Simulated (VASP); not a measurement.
# LiGe4N3 (Cmmm) in VASP: further runs

Runs on LiGe4N3. Level: PBE. Tasks: relaxation of cell and atoms.

Everything below comes from runs of VASP 6.6.1. Logs are shortened: lines on timing, memory, paths and dates and some standing lists are left out, and cuts for length are marked.

### 1 The structure

Symmetry: Cmmm, No. 65, orthorhombic system. The conventional cell has a = 6.455 Å, b = 9.166 Å, c = 3.263 Å, α = 90.00°, β = 90.00°, γ = 90.00°. Li (site symmetry mmm) is surrounded by 6 Ge at 2.29 to 2.30 Å. Around Ge (site symmetry m2m) lie 5 N at 2.29 Å and 1 Li at 2.30 Å. Around Ge (site symmetry 2mm) lie 2 Li at 2.29 Å and 4 N at 2.29 to 2.30 Å. Around N (site symmetry 2/m) lie 6 Ge at 2.29 Å. N (site symmetry mmm) is surrounded by 6 Ge at 2.29 to 2.30 Å.

The cell was built by a generator and needn't be a form met in nature.

### 2 Relaxation of cell and atoms, PBE

The input, INCAR:

```
SYSTEM = LiGe4N3
PREC     = Normal         ! precision mode
ENCUT    = 520            ! plane-wave cutoff, eV
EDIFF    = 1E-4           ! SCF threshold, eV
ISMEAR   = 0              ! smearing method
SIGMA    = 0.15           ! smearing width, eV
LREAL    = .False.        ! projectors in reciprocal space
LASPH    = .True.         ! aspherical terms in the spheres
NELM     = 60             ! most SCF steps
ALGO     = Fast           ! electronic algorithm
ISIF     = 3              ! what is computed and relaxed
LWAVE    = .False.        ! write WAVECAR
LCHARG   = .False.        ! write CHGCAR
GGA      = PE             ! functional
IBRION   = 2              ! ionic algorithm
NSW      = 24             ! ionic steps
EDIFFG   = -0.08          ! ionic threshold
```

The input, KPOINTS:

```
Automatic mesh
0
Gamma
  3 3 4
  0 0 0
```

The input, POSCAR:

```
LiGe4N3
1.0
    3.2273561100     -4.5829484900      0.0000000000
    3.2273561100      4.5829484900      0.0000000000
    0.0000000000      0.0000000000      3.2630105900
Li Ge N
1 4 3
Direct
    0.5000000000      0.5000000000      0.0000000000
    0.2494416800      0.7505583200      0.0000000000
    0.7485343800      0.7485343800      0.5000000000
    0.2514656200      0.2514656200      0.5000000000
    0.7505583200      0.2494416800      0.0000000000
    0.0000000000      0.5000000000      0.5000000000
    0.5000000000      0.0000000000      0.5000000000
    0.0000000000      0.0000000000      0.0000000000
```

Potentials or basis: VASP PAW PBE potentials, release 64 (Li_sv, Ge_d, N).

On the command line:

```
$ cat potpaw_PBE.64/Li_sv/POTCAR potpaw_PBE.64/Ge_d/POTCAR potpaw_PBE.64/N/POTCAR > POTCAR
$ mpirun -np 1 vasp_std > vasp.out
```

OUTCAR:

```text
SYSTEM = LiGe4N3
   PREC = Normal
   ENCUT = 520
   EDIFF = 1E-4
   ISMEAR = 0
   LREAL = .False.
   LASPH = .True.
   NELM = 60
   ISIF = 3
   GGA = PE
   IBRION = 2
   NSW = 24
   EDIFFG = -0.08

 ion  position               nearest neighbor table
   1  0.500  0.500  0.000-   3 2.29   4 2.29   3 2.29   4 2.29   2 2.30   5 2.30
   2  0.249  0.751  0.000-   8 2.29   7 2.29   6 2.29   6 2.29   7 2.29   1 2.30
   3  0.749  0.749  0.500-   1 2.29   1 2.29   7 2.29   6 2.29   8 2.30   8 2.30
   4  0.251  0.251  0.500-   1 2.29   1 2.29   7 2.29   6 2.29   8 2.30   8 2.30
   5  0.751  0.249  0.000-   8 2.29   7 2.29   6 2.29   6 2.29   7 2.29   1 2.30
   6  0.000  0.500  0.500-   3 2.29   4 2.29   2 2.29   5 2.29   2 2.29   5 2.29
   7  0.500  0.000  0.500-   3 2.29   4 2.29   2 2.29   5 2.29   2 2.29   5 2.29
   8  0.000  0.000  0.000-   2 2.29   5 2.29   4 2.30   3 2.30   3 2.30   4 2.30

  LATTYP: Found a base centered orthorhombic cell.
 ALAT       =     6.4547122200
 B/A-ratio  =     1.4200318570
 C/A-ratio  =     0.5055237908

  Lattice vectors:

 A1 = (   3.2273561100,  -4.5829484900,   0.0000000000)
 A2 = (   3.2273561100,   4.5829484900,   0.0000000000)
 A3 = (   0.0000000000,   0.0000000000,   3.2630105900)

Analysis of symmetry for initial positions (statically):
=====================================================================
 Subroutine PRICEL returns:
 Original cell was already a primitive cell.

 Routine SETGRP: Setting up the symmetry group for a
 base centered orthorhombic supercell.

 Subroutine GETGRP returns: Found  8 space group operations
 (whereof  8 operations were pure point group operations)
 out of a pool of  8 trial point group operations.

The static configuration has the point symmetry D_2h.

Analysis of symmetry for dynamics (positions and initial velocities):
=====================================================================
 Subroutine PRICEL returns:
 Original cell was already a primitive cell.

 Routine SETGRP: Setting up the symmetry group for a
 base centered orthorhombic supercell.

 Subroutine GETGRP returns: Found  8 space group operations
 (whereof  8 operations were pure point group operations)
 out of a pool of  8 trial point group operations.

The dynamic configuration has the point symmetry D_2h.

 Subroutine INISYM returns: Found  8 space group operations
 (whereof  8 operations are pure point group operations),
 and found     1 'primitive' translations

----------------------------------------------------------------------------------------

                                     Primitive cell
[... 97 lines left out ...]
   ISYM   =      2    0-nonsym 1-usesym 2-fastsym
   POTIM  = 0.5000    time-step for ionic-motion
   TEBEG  =    0.0;   TEEND  =   0.0 temperature during run
   PSTRESS=    0.0 pullay stress
   NELECT =      74.0000    total number of electrons
   NUPDOWN=      -1.0000    fix difference up-down
   EMIN   =  10.00;   EMAX   =-10.00  energy-range for DOS
   EFERMI =   0.00;   METHOD = LEGACY
   ISMEAR =     0;   SIGMA  =   0.15  broadening in eV -4-tet -1-fermi 0-gaus
   EFERMI_NEDOS =   21; number of points for ismear=-14 and -15
   IALGO  =     68    algorithm
   IMIX   =      4    mixing-type and parameters
     AMIX     =   0.40;   BMIX     =  1.00
     AMIX_MAG =   1.60;   BMIX_MAG =  1.00
  volume/ion in A,a.u.               =      12.07        81.42
  Fermi-wavevector in a.u.,A,eV,Ry     =   1.498322  2.831419 30.544674  2.244970
  Thomas-Fermi vector in A             =   2.610096
   LORBIT       =      0    0 simple, 1 ext, 2 COOP (PROOUT), +10 PAW based schemes
   GGA     = PE    functional components
   LHFCALC =     F    Hartree Fock is set to
   AEXX    =    0.0000 exact exchange contribution
   IVDW    =     0    specifies the selected vdW correction
   LEPSILON=     F    determine dielectric tensor
   LRPA    =     F    only Hartree local field effects (RPA)
 conjugate gradient relaxation of ions
 non-spin polarized calculation
 RMM-DIIS sequential band-by-band and
 Gauss-broadening in eV      SIGMA  =   0.15
  energy-cutoff  :      520.00
  volume of cell :       96.53
 maximum number of plane-waves:      2620
   NGX = 21   NGY = 21   NGZ = 13

--------------------------------------- Ionic step        1  -------------------------------------------

 number of electron      73.9999885 magnetization

 Free energy of the ion-electron system (eV)
  ---------------------------------------------------
  ext. energy  EPLUGINS =         0.00000000
  ---------------------------------------------------
  free energy    TOTEN  =       -39.17103959 eV

  energy without entropy =      -39.14675934  energy(sigma->0) =      -39.15889947

------------------------ aborting loop because EDIFF is reached ----------------------------------------

  FORCE on cell =-STRESS in cart. coord.  units (eV):
  Direction    XX          YY          ZZ          XY          YZ          ZX
  --------------------------------------------------------------------------------------
  -------------------------------------------------------------------------------------
  Total        3.9873990      1.2966442      0.5679020      0.0000000      0.0000000      0.0000000
  in kB       66.1850552     21.5224184      9.4263520      0.0000000      0.0000000      0.0000000
  external PRESSURE =      32.3779419 kB  Pullay stress =       0.0000000 kB
[... 107 lines left out ...]
  FREE ENERGIE OF THE ION-ELECTRON SYSTEM (eV)
  ---------------------------------------------------
  free  energy   TOTEN  =       -39.4092207443 eV

  energy  without entropy=      -39.3783584300  energy(sigma->0) =      -39.39378959

[... ionic steps 4 to 17 ...]

--------------------------------------- Ionic step       18  -------------------------------------------

 number of electron      74.0000197 magnetization

------------------------ aborting loop because EDIFF is reached ----------------------------------------
[... 79 lines left out ...]
--------------------------------------- Ionic step       20  -------------------------------------------

 number of electron      74.0000208 magnetization

 Free energy of the ion-electron system (eV)
  ---------------------------------------------------
  ext. energy  EPLUGINS =         0.00000000
  ---------------------------------------------------
  free energy    TOTEN  =       -39.45521363 eV

  energy without entropy =      -39.43818620  energy(sigma->0) =      -39.44669991

 E-fermi :   7.0456     XC(G=0): -11.5563

 val. band max:        6.8995208206   @ k =   0.0000   0.0000   0.0000
 cond. band min:       7.1137116790   @ k =   0.3333   0.3333   0.0000
 fundamental gap:      0.2141908584
 Fermi energy:         7.0455608919

 k-point     1 :       0.0000    0.0000    0.0000
  band No.  band energies     occupation
      1     -39.0412      2.00000
      2     -18.1384      2.00000
      3     -18.1195      2.00000
      4     -18.1173      2.00000
      5     -18.1093      2.00000
      6     -18.1042      2.00000
[... 588 lines left out ...]
  FREE ENERGIE OF THE ION-ELECTRON SYSTEM (eV)
  ---------------------------------------------------
  free  energy   TOTEN  =       -39.4552136301 eV

  energy  without entropy=      -39.4381861964  energy(sigma->0) =      -39.44669991

 reached required accuracy - stopping structural energy minimisation
```

OSZICAR:

```text
N       E                     dE             d eps       ncg     rms          rms(c)
DAV:   1     0.834747298757E+03    0.83475E+03   -0.34524E+04  1292   0.454E+03
DAV:   2     0.129799423519E+03   -0.70495E+03   -0.68750E+03  1056   0.984E+02
[... 155 lines left out ...]
  19 F= -.39453191E+02 E0= -.39444403E+02  d E =-.354531E-02
       N       E                     dE             d eps       ncg     rms          rms(c)
DAV:   1    -0.394625540372E+02   -0.93667E-02   -0.82973E-01  1272   0.590E+00    0.605E-01
RMM:   2    -0.394580012663E+02    0.45528E-02   -0.22850E-02  1263   0.144E+00    0.364E-01
RMM:   3    -0.394550484631E+02    0.29528E-02   -0.72589E-03  1267   0.638E-01    0.412E-02
RMM:   4    -0.394551828941E+02   -0.13443E-03   -0.17162E-03  1300   0.317E-01    0.252E-02
RMM:   5    -0.394552136301E+02   -0.30736E-04   -0.37708E-04   850   0.141E-01
  20 F= -.39455214E+02 E0= -.39446700E+02  d E =-.202241E-02
```

CONTCAR:

```text
LiGe4N3
   1.00000000000000
     3.3342446391844187   -4.7726925649098915    0.0000000000000000
     3.3342446391844187    4.7726925649098915    0.0000000000000000
     0.0000000000000000    0.0000000000000000    3.1532506557632041
  Li              Ge              N
     1     4     3
Direct
     0.5000000000000000    0.5000000000000000    0.0000000000000000
     0.2523650166861932    0.7476349833138070    0.0000000000000000
     0.7701636324301312    0.7701636324301312    0.5000000000000000
     0.2298363675698690    0.2298363675698690    0.5000000000000000
     0.7476349833138070    0.2523650166861932    0.0000000000000000
     0.0000000000000000    0.5000000000000000    0.5000000000000000
     0.5000000000000000    1.0000000000000000    0.5000000000000000
     0.0000000000000000    1.0000000000000000    0.0000000000000000

  0.00000000E+00  0.00000000E+00  0.00000000E+00
  0.00000000E+00  0.00000000E+00  0.00000000E+00
  0.00000000E+00  0.00000000E+00  0.00000000E+00
  0.00000000E+00  0.00000000E+00  0.00000000E+00
  0.00000000E+00  0.00000000E+00  0.00000000E+00
  0.00000000E+00  0.00000000E+00  0.00000000E+00
  0.00000000E+00  0.00000000E+00  0.00000000E+00
  0.00000000E+00  0.00000000E+00  0.00000000E+00
```

Run time: 3.3 min. Hardware: 1 thread of AMD EPYC 9R45 (Zen 5), shared host; peak memory 0.14 GiB.

These settings aren't checked as converged: the numbers below hold their error.

Results:

```yaml
Free_energy: -39.4552 eV
Relaxed_volume: 12.54 Å³/atom
Relaxed_cell: a = 5.822 Å, b = 5.822 Å, c = 3.153 Å, α = 90.00°, β = 90.00°, γ = 110.12°
Space_group_after_relaxing_to_0.05_Å: Cmmm (No. 65)
Energy_gained_by_relaxing: 35.5 meV/atom
Ionic_steps: 20
Largest_force_after_relaxing: 0.021 eV/Å
Band_gap_on_the_k_mesh: none (metal or under the smearing width)
```

Caveat: the k mesh is coarse (spacing up to 0.48 Å⁻¹), so the values aren't converged; the cutoff is under 1.25 times the usual one of these potentials, so pressure, stress and relaxed cells hold a basis-set (Pulay) error; the relaxation stopped at a loose force limit of 0.08 eV/Å, so its end isn't a converged minimum.

### 3 Relaxation of cell and atoms, PBE

This run uses another cell than the first one, of 12.37 Å³/atom, 1.025 times its volume.

INCAR is that of step 2.

The input, KPOINTS:

```
Automatic mesh
0
Gamma
  4 4 4
  0 0 0
```

The input, POSCAR:

```
LiGe4N3
1.0
   -2.3182652800      2.3182652800      4.6040913200
    2.3182652800     -2.3182652800      4.6040913200
    2.3182652800      2.3182652800     -4.6040913200
Li Ge N
1 4 3
Direct
    0.0000000000      0.0000000000      0.0000000000
    0.0000000000      0.5000000000      0.5000000000
    0.2580780100      0.2580780100      0.0000000000
    0.5000000000      0.0000000000      0.5000000000
    0.7419219900      0.7419219900      0.0000000000
    0.2500000000      0.7500000000      0.5000000000
    0.5000000000      0.5000000000      0.0000000000
    0.7500000000      0.2500000000      0.5000000000
```

Potentials or basis: VASP PAW PBE potentials, release 64 (Li_sv, Ge_d, N).

On the command line:

```
$ cat potpaw_PBE.64/Li_sv/POTCAR potpaw_PBE.64/Ge_d/POTCAR potpaw_PBE.64/N/POTCAR > POTCAR
$ mpirun -np 1 vasp_std > vasp.out
```

Run time: 73 s. Hardware: 1 thread of AMD EPYC 9R45 (Zen 5), shared host; peak memory 0.17 GiB.

These settings aren't checked as converged: the numbers below hold their error.

What came out:

```yaml
Free_energy: -39.0452 eV
Relaxed_volume: 12.96 Å³/atom
Relaxed_cell: a = 5.643 Å, b = 5.643 Å, c = 5.643 Å, α = 129.72°, β = 129.72°, γ = 73.85°
Space_group_after_relaxing_to_0.05_Å: I4/mmm (No. 139)
Energy_gained_by_relaxing: 33.4 meV/atom
Ionic_steps: 3
Largest_force_after_relaxing: 0.018 eV/Å
Band_gap_on_the_k_mesh: none (metal or under the smearing width)
```

Caveat: the k mesh is coarse (spacing up to 0.48 Å⁻¹), so the values aren't converged; the cutoff is under 1.25 times the usual one of these potentials, so pressure, stress and relaxed cells hold a basis-set (Pulay) error; the relaxation stopped at a loose force limit of 0.08 eV/Å, so its end isn't a converged minimum.
